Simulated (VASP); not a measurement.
# CdSe: GW quasiparticle gap, part 3 of 4

Wanted: how far GW moves the Kohn-Sham levels of CdSe. The cell is of the zinc-blende type, one of the forms listed for this formula. The start joins lattice constants measured in a paper with the fractional positions of a database entry.

VASP 6.6.1, plane waves and PAW; the level of theory is named at each step.

So far, gap on the k-mesh (eV): step 4 (empty bands, k-mesh 4×4×4) 0.612.

### 5. G0W0, k-mesh 4×4×4

This step: G0W0 on PBE; plane waves and PAW (Cd_GW, Se_GW) (VASP 6.6.1).

One pass of GW corrects the levels to first order, with G and W from the starting orbitals.

INCAR

```
SYSTEM = CdSe
PREC = Accurate
ENCUT = 300
ISMEAR = 0
SIGMA = 0.01
LREAL = .FALSE.
GGA = PE
NBANDS = 128
ALGO = EVGW0
NELMGW = 1
ENCUTGW = 100
NOMEGA = 48
PRECFOCK = Fast
NBANDSGW = 24
LWAVE = .FALSE.
LCHARG = .FALSE.
```

POSCAR

```
CdSe
1.0
    0.0000000000      3.0250000000      3.0250000000
    3.0250000000      0.0000000000      3.0250000000
    3.0250000000      3.0250000000      0.0000000000
Cd Se
1 1
Direct
    0.0000000000      0.0000000000      0.0000000000
    0.7500000000      0.7500000000      0.7500000000
```

KPOINTS

```
Automatic mesh
0
Gamma
4 4 4
0 0 0
```

PAW data sets: Cd_GW and Se_GW (PBE family, release 64).

Launch:

```
$ mpirun -np 8 vasp_std
```

Output:

```text
[banner, memory and clock lines left out]
running    8 mpi-ranks, on    1 nodes
 distrk:  each k-point on    8 cores,    1 groups
 distr:  one band on    1 cores,    8 groups

 POSCAR found type information on POSCAR CdSe
 POSCAR found :  2 types and       2 ions
 [... a notice as in an earlier step ...]

|                                                                             |
|           W    W    AA    RRRRR   N    N  II  N    N   GGGG   !!!           |
|           W    W   A  A   R    R  NN   N  II  NN   N  G    G  !!!           |
|           W    W  A    A  R    R  N N  N  II  N N  N  G       !!!           |
|           W WW W  AAAAAA  RRRRR   N  N N  II  N  N N  G  GGG   !            |
|           WW  WW  A    A  R   R   N   NN  II  N   NN  G    G                |
|           W    W  A    A  R    R  N    N  II  N    N   GGGG   !!!           |
|                                                                             |
|     The default for ENCUTGWSOFT is different in this version of VASP.       |
|     please manually set ENCUTGWSOFT =100 in the INCAR file.                 |
|                                                                             |

 LDA part: xc-table for (Slater+PW92), standard interpolation
 found WAVECAR, reading the header
 POSCAR, INCAR and KPOINTS ok, starting setup
 FFT: planning ... GRIDC
 FFT: planning ... GRID_SOFT
 FFT: planning ... GRID
 reading WAVECAR
 the WAVECAR file was read successfully
 initial charge from wavefunction
 available memory per node:     92.26 GB, setting MAXMEM to     94476

 The Fermi energy was updated, please check that it is located mid-gap
 values below the HOMO (VB) or above the LUMO (CB) will cause erroneous energies
 E-fermi :   2.5964

 calculate exact exchange contribution
 the WAVEDER file was read successfully
energies w=
    0.000    0.000    0.271    0.000    0.540    0.000    0.808    0.000
    1.072    0.000    1.332    0.000    1.588    0.000    1.839    0.000
    2.085    0.000    2.327    0.000    2.565    0.000    2.798    0.000
    3.029    0.000    3.256    0.000    3.482    0.000    3.707    0.000
    3.932    0.000    4.157    0.000    4.384    0.000    4.615    0.000
    4.849    0.000    5.089    0.000    5.336    0.000    5.592    0.000
    5.858    0.000    6.137    0.000    6.432    0.000    6.746    0.000
    7.081    0.000    7.443    0.000    7.837    0.000    8.269    0.000
    8.749    0.000    9.286    0.000    9.894    0.000   10.592    0.000
   11.404    0.000   12.364    0.000   13.518    0.000   14.936    0.000
   16.722    0.000   19.045    0.000   22.185    0.000   26.661    0.000
   33.544    0.000   45.444    0.000   70.864    0.000  162.357    0.000
 responsefunction array rank=     144
 LDA part: xc-table for (Slater+PW92), standard interpolation

 min. memory requirement per mpi rank     96.1 MB, per node    768.7 MB

 allocating   6 responsefunctions rank=   144
 shmem allocating  48 responsefunctions rank=   144
 response function shared by NCSHMEM nodes    1
 Doing            6  frequencies on each core in blocks of           48
NQ=   1    0.0000    0.0000    0.0000,
|.........|.........|.........|.........|.........|.........|.........|.........
 performed        186000 updates of chi_q(r,r)
 total number of BLAS operations         27.96 Gflops
NQ=   2    0.2500    0.0000    0.0000,
|.........|.........|.........|.........|.........|.........|.........|.........
 performed        544000 updates of chi_q(r,r)
 total number of BLAS operations         77.90 Gflops
NQ=   3    0.5000    0.0000    0.0000,
|.........|.........|.........|.........|.........|.........|.........|.........
 performed        853000 updates of chi_q(r,r)
 total number of BLAS operations        113.52 Gflops
NQ=   4    0.2500    0.2500    0.0000,
|.........|.........|.........|.........|.........|.........|.........|.........
 performed       1211000 updates of chi_q(r,r)
 total number of BLAS operations        164.21 Gflops
NQ=   5    0.5000    0.2500    0.0000,
|.........|.........|.........|.........|.........|.........|.........|.........
 performed       1704000 updates of chi_q(r,r)
 total number of BLAS operations        224.91 Gflops
NQ=   6   -0.2500    0.2500    0.0000,
|.........|.........|.........|.........|.........|.........|.........|.........
 performed       2148000 updates of chi_q(r,r)
 total number of BLAS operations        280.45 Gflops
NQ=   7    0.5000    0.5000    0.0000,
|.........|.........|.........|.........|.........|.........|.........|.........
 performed       2420000 updates of chi_q(r,r)
 total number of BLAS operations        309.76 Gflops
NQ=   8   -0.2500    0.5000    0.2500,
|.........|.........|.........|.........|.........|.........|.........|.........
 performed       2765000 updates of chi_q(r,r)
 total number of BLAS operations        347.00 Gflops
 resolving degeneracies of screened two electron integrals

 calculate QP shifts <psi_nk| G(iteration)W_0 |psi_nk>: iteration 1
 entering main loop
```

Elapsed: 45 s, on 8 MPI ranks of AMD EPYC 7R43, shared host; peak memory 1.1 GiB.

OUTCAR, selected parts (step 5):

```text
   k-points           NKPTS =      8   k-points in BZ     NKDIM =     64   number of bands    NBANDS=    128

   NELECT =      18.0000    total number of electrons

 E-fermi :   2.5964

 QP shifts <psi_nk| G(iteration)W_0 |psi_nk>: iteration 1
 for sc-GW calculations column KS-energies equals QP-energies in previous step
 and V_xc(KS)=  KS-energies - (<T + V_ion + V_H > + <T+V_H+V_ion>^1  + <V_x>^1)
 k-point   1 :       0.0000    0.0000    0.0000
  band No.  KS-energies  QP-energies   sigma(KS)   V_xc(KS)     V^pw_x(r,r')   Z            occupation Imag(sigma)
    ...
      6      -5.3189      -7.1080     -18.0933     -15.4998     -23.1629       0.6899       2.0000       0.2715
      7       2.2906       1.7426     -13.4925     -12.7422     -15.3524       0.7304       2.0000       0.1516
      8       2.2906       1.7426     -13.4925     -12.7422     -15.3524       0.7304       2.0000       0.1516
      9       2.2906       1.7426     -13.4925     -12.7422     -15.3524       0.7304       2.0000       0.1516
     10       2.9022       3.0166      -9.5218      -9.6728      -5.8468       0.7576       0.0000      -0.0459
     11       8.2019       8.3664      -9.0686      -9.2894      -4.7075       0.7449       0.0000      -0.0801
     12       8.2019       8.3664      -9.0686      -9.2894      -4.7075       0.7449       0.0000      -0.0801
     13       8.2019       8.3664      -9.0686      -9.2894      -4.7075       0.7449       0.0000      -0.0801
    ...

 k-point   2 :       0.2500    0.0000    0.0000
  band No.  KS-energies  QP-energies   sigma(KS)   V_xc(KS)     V^pw_x(r,r')   Z            occupation Imag(sigma)
    ...
      6      -5.3165      -7.1069     -18.0927     -15.5011     -23.1683       0.6908       2.0000       0.2731
      7      -0.4257      -1.1089     -12.2880     -11.3270     -14.5048       0.7109       2.0000       0.1738
      8       1.8742       1.2919     -13.2162     -12.4161     -15.1394       0.7278       2.0000       0.1515
      9       1.8742       1.2919     -13.2162     -12.4161     -15.1394       0.7278       2.0000       0.1515
     10       4.5938       4.7531      -9.7892     -10.0008      -5.9640       0.7528       0.0000      -0.0516
     11       8.2539       8.3819      -9.2434      -9.4172      -4.8775       0.7362       0.0000      -0.0892
     12       8.7307       8.9048      -9.1304      -9.3658      -4.6627       0.7399       0.0000      -0.0888
     13       8.7307       8.9048      -9.1304      -9.3658      -4.6627       0.7399       0.0000      -0.0888
    ...

[... 7 parts as in an earlier step ...]

[... 8 further parts left out ...]
```

This step gave:

* quasiparticle gap on the mesh: 1.274 eV
* smallest direct quasiparticle gap on the mesh: 1.274 eV
* gap of the starting orbitals on the mesh: 0.6116 eV

GW takes the gap from 0.612 to 1.274 eV. Spin-orbit coupling is left out. The value holds for 128 bands, ENCUTGW = 100 eV and this mesh, and isn't shown to be converged in them.

### 6. Ground state, k-mesh 6×6×6

This step: PBE; plane waves and PAW (Cd_GW, Se_GW) (VASP 6.6.1).

Many-body steps start from the orbitals of a self-consistent run, here PBE. EDIFF is tight for accurate orbitals, and a narrow smearing avoids fractional occupations.

INCAR

```
SYSTEM = CdSe
PREC = Accurate
ENCUT = 300
EDIFF = 1E-08
NELM = 100
ISMEAR = 0
SIGMA = 0.01
LREAL = .FALSE.
ALGO = Normal
GGA = PE
NBANDS = 15
LORBIT = 11
LWAVE = .TRUE.
LCHARG = .FALSE.
KPAR = 8
```

POSCAR is that of step 5.

KPOINTS

```
Automatic mesh
0
Gamma
6 6 6
0 0 0
```

Launch:

```
$ mpirun -np 8 vasp_std
```

Output:

```text
[... set-up lines as in an earlier step ...]
 entering main loop
       N       E                     dE             d eps       ncg     rms          rms(c)
DAV:   1     0.634630622740E+02    0.63463E+02   -0.70717E+03   568   0.731E+02
DAV:   2    -0.260947230260E+01   -0.66073E+02   -0.63808E+02   705   0.217E+02
DAV:   3    -0.581919375878E+01   -0.32097E+01   -0.32022E+01   648   0.472E+01
DAV:   4    -0.586329397375E+01   -0.44100E-01   -0.44092E-01   706   0.494E+00
[...]
DAV:  15    -0.547900664656E+01   -0.64525E-07   -0.42889E-08   640   0.154E-03    0.277E-04
DAV:  16    -0.547900666872E+01   -0.22153E-07   -0.50176E-09   520   0.968E-04    0.169E-04
DAV:  17    -0.547900666671E+01    0.20086E-08   -0.90252E-10   366   0.330E-04
   1 F= -.54790067E+01 E0= -.54790067E+01  d E =-.699464E-48
 writing wavefunctions
```

It took 6 s on 8 MPI ranks; peak memory 0.91 GiB.

OUTCAR, selected parts (step 6):

```text
  Total        1.2742508      1.2742508      1.2742508     -0.0000000     -0.0000000      0.0000000
  in kB       36.8773216     36.8773216     36.8773216     -0.0000000     -0.0000000      0.0000000
  external PRESSURE =      36.8773216 kB  Pullay stress =       0.0000000 kB

 POSITION                                       TOTAL-FORCE (eV/Angst)
 -----------------------------------------------------------------------------------
      0.00000      0.00000      0.00000        -0.000000     -0.000000     -0.000000
      4.53750      4.53750      4.53750         0.000000      0.000000      0.000000
 -----------------------------------------------------------------------------------
    total drift:                               -0.000001     -0.000001     -0.000001

  FREE ENERGIE OF THE ION-ELECTRON SYSTEM (eV)
  ---------------------------------------------------
  free  energy   TOTEN  =        -5.4790066667 eV

  energy  without entropy=       -5.4790066667  energy(sigma->0) =       -5.47900667

[... 2 parts as in an earlier step ...]

[... 1 further part left out ...]
[key lines of the parts left out:]
E-fermi :   2.3662
```

The cell has a gap of 0.624 eV on this mesh and a pressure of +3.7 GPa, which holds the misfit of the given cell and coordinates with this functional, and any error of cutoff, mesh and data sets. Spin-orbit coupling is left out, which can shift or reorder these edges.

### 7. Empty bands, k-mesh 6×6×6

The empty bands are made again, for the run that follows.

INCAR

```
SYSTEM = CdSe
PREC = Accurate
ENCUT = 300
ISMEAR = 0
SIGMA = 0.01
LREAL = .FALSE.
GGA = PE
NBANDS = 128
ALGO = Exact
NELM = 1
LWAVE = .TRUE.
LCHARG = .FALSE.
LOPTICS = .TRUE.
NEDOS = 1000
CSHIFT = 0.1
```

POSCAR is that of step 6.

KPOINTS is that of step 6.

Launch:

```
$ mpirun -np 8 vasp_std
```

Output:

```text
[... set-up lines as in an earlier step ...]
 entering main loop
       N       E                     dE             d eps       ncg     rms          rms(c)
DIA:   1    -0.547900666703E+01   -0.54790E+01    0.00000E+00     0   0.000E+00
   1 F= -.54790067E+01 E0= -.54790067E+01  d E =-.218681E-20
 writing wavefunctions
 optical routines
 imaginary and real dielectric function
 recalculating local potential from charge density
 direction            1
 direction            2
 direction            3
```

It took 9 s on 8 MPI ranks; peak memory 0.83 GiB; 52 s of CPU time.

Parts of OUTCAR (step 7):

```text
  Total        1.2741228      1.2741228      1.2741228      0.0000000      0.0000000      0.0000000
  in kB       36.8736159     36.8736159     36.8736159      0.0000000      0.0000000      0.0000000
  external PRESSURE =      36.8736159 kB  Pullay stress =       0.0000000 kB

  FREE ENERGIE OF THE ION-ELECTRON SYSTEM (eV)
  ---------------------------------------------------
  free  energy   TOTEN  =        -5.4790066670 eV

  energy  without entropy=       -5.4790066670  energy(sigma->0) =       -5.47900667

[... 2 parts as in an earlier step ...]

[... 2 further parts left out ...]
[key lines of the parts left out:]
E-fermi :   2.3272
```

### 8. G0W0, k-mesh 6×6×6

This step: G0W0 on PBE; plane waves and PAW (Cd_GW, Se_GW) (VASP 6.6.1).

The mesh goes to 6×6×6.

INCAR

```
SYSTEM = CdSe
PREC = Accurate
ENCUT = 300
ISMEAR = 0
SIGMA = 0.01
LREAL = .FALSE.
GGA = PE
NBANDS = 128
ALGO = EVGW0
NELMGW = 1
ENCUTGW = 100
NOMEGA = 48
PRECFOCK = Fast
NBANDSGW = 24
LWAVE = .FALSE.
LCHARG = .FALSE.
```

POSCAR is that of step 7.

KPOINTS is that of step 7.

Launch:

```
$ mpirun -np 8 vasp_std
```

Output:

```text
[banner, memory and clock lines left out]
running    8 mpi-ranks, on    1 nodes
[...]
[... a notice as in an earlier step ...]

 [... a notice as in an earlier step ...]

 LDA part: xc-table for (Slater+PW92), standard interpolation
 found WAVECAR, reading the header
 POSCAR, INCAR and KPOINTS ok, starting setup
[...]
reading WAVECAR
 the WAVECAR file was read successfully
 initial charge from wavefunction
 available memory per node:     91.04 GB, setting MAXMEM to     93220

 The Fermi energy was updated, please check that it is located mid-gap
 values below the HOMO (VB) or above the LUMO (CB) will cause erroneous energies
 E-fermi :   2.5775

 calculate exact exchange contribution
 the WAVEDER file was read successfully
energies w=
    0.000    0.000    0.269    0.000    0.536    0.000    0.801    0.000
    1.063    0.000    1.321    0.000    1.575    0.000    1.824    0.000
    2.069    0.000    2.309    0.000    2.544    0.000    2.776    0.000
[...]
total number of BLAS operations       1687.33 Gflops
NQ=  12   -0.3333    0.3333    0.0000,
|.........|.........|.........|.........|.........|.........|.........|.........
 performed      13951000 updates of chi_q(r,r)
 total number of BLAS operations       1843.38 Gflops
NQ=  13    0.5000    0.5000    0.0000,
|.........|.........|.........|.........|.........|.........|.........|.........
 performed      14696000 updates of chi_q(r,r)
 total number of BLAS operations       1923.61 Gflops
NQ=  14    0.5000    0.3333    0.1667,
|.........|.........|.........|.........|.........|.........|.........|.........
 performed      16387000 updates of chi_q(r,r)
 total number of BLAS operations       2131.67 Gflops
NQ=  15   -0.3333    0.3333    0.1667,
|.........|.........|.........|.........|.........|.........|.........|.........
 performed      17980000 updates of chi_q(r,r)
 total number of BLAS operations       2321.37 Gflops
NQ=  16   -0.3333    0.5000    0.1667,
|.........|.........|.........|.........|.........|.........|.........|.........
 performed      19296000 updates of chi_q(r,r)
 total number of BLAS operations       2483.34 Gflops
 resolving degeneracies of screened two electron integrals

 calculate QP shifts <psi_nk| G(iteration)W_0 |psi_nk>: iteration 1
 entering main loop
```

Wall time 6.3 min (8 MPI ranks); peak memory 1.7 GiB.

From OUTCAR (step 8):

```text
 QP shifts <psi_nk| G(iteration)W_0 |psi_nk>: iteration 1
 for sc-GW calculations column KS-energies equals QP-energies in previous step
 and V_xc(KS)=  KS-energies - (<T + V_ion + V_H > + <T+V_H+V_ion>^1  + <V_x>^1)
 k-point   1 :       0.0000    0.0000    0.0000
  band No.  KS-energies  QP-energies   sigma(KS)   V_xc(KS)     V^pw_x(r,r')   Z            occupation Imag(sigma)
    ...
      6      -5.3169      -7.2084     -18.2073     -15.5007     -23.1567       0.6989       2.0000       0.3194
      7       2.2654       1.6764     -13.5360     -12.7419     -15.1817       0.7417       2.0000       0.1347
      8       2.2654       1.6764     -13.5360     -12.7419     -15.1817       0.7417       2.0000       0.1347
      9       2.2654       1.6764     -13.5360     -12.7419     -15.1817       0.7417       2.0000       0.1347
     10       2.8896       3.0282      -9.4980      -9.6763      -6.1705       0.7773       0.0000      -0.0141
     11       8.1951       8.4211      -8.9984      -9.2944      -4.7554       0.7634       0.0000      -0.0539
     12       8.1951       8.4211      -8.9984      -9.2944      -4.7554       0.7634       0.0000      -0.0539
     13       8.1951       8.4211      -8.9984      -9.2944      -4.7554       0.7634       0.0000      -0.0539
    ...

[... 1 part as in an earlier step ...]

[... 2 further parts left out ...]
[key lines of the parts left out:]
E-fermi :   2.5775
```

The gap is now 1.352 eV, +78 meV against the GW run before. Spin-orbit coupling is left out.

### 9. Ground state, k-mesh 8×8×8

This step: PBE; plane waves and PAW (Cd_GW, Se_GW) (VASP 6.6.1).

The orbitals come from a self-consistent PBE run. EDIFF is tight for accurate orbitals, and a narrow smearing avoids fractional occupations.

INCAR

```
SYSTEM = CdSe
PREC = Accurate
ENCUT = 300
EDIFF = 1E-08
NELM = 100
ISMEAR = 0
SIGMA = 0.01
LREAL = .FALSE.
ALGO = Normal
GGA = PE
NBANDS = 15
LORBIT = 11
LWAVE = .TRUE.
LCHARG = .FALSE.
KPAR = 8
```

POSCAR is that of step 8.

KPOINTS

```
Automatic mesh
0
Gamma
8 8 8
0 0 0
```

Launch:

```
$ mpirun -np 8 vasp_std
```

Output:

```text
[... set-up lines as in an earlier step ...]
 entering main loop
       N       E                     dE             d eps       ncg     rms          rms(c)
DAV:   1     0.638766032477E+02    0.63877E+02   -0.71327E+03  1054   0.731E+02
DAV:   2    -0.263768619333E+01   -0.66514E+02   -0.64359E+02  1242   0.220E+02
DAV:   3    -0.581001188340E+01   -0.31723E+01   -0.31634E+01  1189   0.474E+01
DAV:   4    -0.586626592067E+01   -0.56254E-01   -0.56246E-01  1268   0.534E+00
[...]
DAV:  15    -0.548305507703E+01   -0.65737E-07   -0.55956E-08  1165   0.173E-03    0.287E-04
DAV:  16    -0.548305509529E+01   -0.18263E-07   -0.51642E-09   911   0.978E-04    0.166E-04
DAV:  17    -0.548305509326E+01    0.20325E-08   -0.10038E-09   687   0.356E-04
   1 F= -.54830551E+01 E0= -.54830551E+01  d E =-.412068E-22
 writing wavefunctions
```

Wall time 7.6 s (8 MPI ranks); peak memory 0.97 GiB; 43 s of CPU time.

From OUTCAR (step 9):

```text
  Total        1.2708785      1.2708785      1.2708785      0.0000000     -0.0000000     -0.0000000
  in kB       36.7797247     36.7797247     36.7797247      0.0000000     -0.0000000     -0.0000000
  external PRESSURE =      36.7797247 kB  Pullay stress =       0.0000000 kB

  FREE ENERGIE OF THE ION-ELECTRON SYSTEM (eV)
  ---------------------------------------------------
  free  energy   TOTEN  =        -5.4830550933 eV

  energy  without entropy=       -5.4830550933  energy(sigma->0) =       -5.48305509

[... 2 parts as in an earlier step ...]

[... 2 further parts left out ...]
[key lines of the parts left out:]
E-fermi :   2.3263
```

The cell has a gap of 0.626 eV on this mesh and a pressure of +3.7 GPa, which holds the misfit of the given cell and coordinates with this functional, and any error of cutoff, mesh and data sets. Spin-orbit coupling is left out, which can shift or reorder these edges.

### 10. Empty bands, k-mesh 8×8×8

The empty bands are made again, for the run that follows.

INCAR

```
SYSTEM = CdSe
PREC = Accurate
ENCUT = 300
ISMEAR = 0
SIGMA = 0.01
LREAL = .FALSE.
GGA = PE
NBANDS = 128
ALGO = Exact
NELM = 1
LWAVE = .TRUE.
LCHARG = .FALSE.
LOPTICS = .TRUE.
NEDOS = 1000
CSHIFT = 0.1
```

POSCAR is that of step 9.

KPOINTS is that of step 9.

Launch:

```
$ mpirun -np 8 vasp_std
```

Output:

```text
[... set-up lines as in an earlier step ...]
 entering main loop
       N       E                     dE             d eps       ncg     rms          rms(c)
DIA:   1    -0.548305509404E+01   -0.54831E+01    0.00000E+00     0   0.000E+00
   1 F= -.54830551E+01 E0= -.54830551E+01  d E =-.193500E-68
 writing wavefunctions
 optical routines
 imaginary and real dielectric function
 recalculating local potential from charge density
 direction            1
 direction            2
 direction            3
```

Wall time 13 s (8 MPI ranks); peak memory 1 GiB.

From OUTCAR (step 10):

```text
  Total        1.2707606      1.2707606      1.2707606      0.0000000     -0.0000000      0.0000000
  in kB       36.7763132     36.7763132     36.7763132      0.0000000     -0.0000000      0.0000000
  external PRESSURE =      36.7763132 kB  Pullay stress =       0.0000000 kB

  FREE ENERGIE OF THE ION-ELECTRON SYSTEM (eV)
  ---------------------------------------------------
  free  energy   TOTEN  =        -5.4830550940 eV

  energy  without entropy=       -5.4830550940  energy(sigma->0) =       -5.48305509

[... 2 parts as in an earlier step ...]

[... 2 further parts left out ...]
[key lines of the parts left out:]
E-fermi :   2.3837
```

[end of part 3 of 4]

[Lines on the potential files, build, host, timing and source positions are cut from VASP's logs without a mark.]

[Logs are printed without paths, hosts, clocks, repeated set-up lines and the standing remarks that a program may print on its own settings, such as how far it seeks lower states.]

[Hosts, paths, dates, database ids (printed as entryN), source tags and the programs' standing remarks are cut or masked in the printed files.]

[Pressures printed for these runs are not shown converged in the cutoff: they can be off by several GPa and have the wrong sign.]

[In band tables of VASP the shares of atoms and orbitals are scaled to a sum of 1 inside the atoms' spheres.]
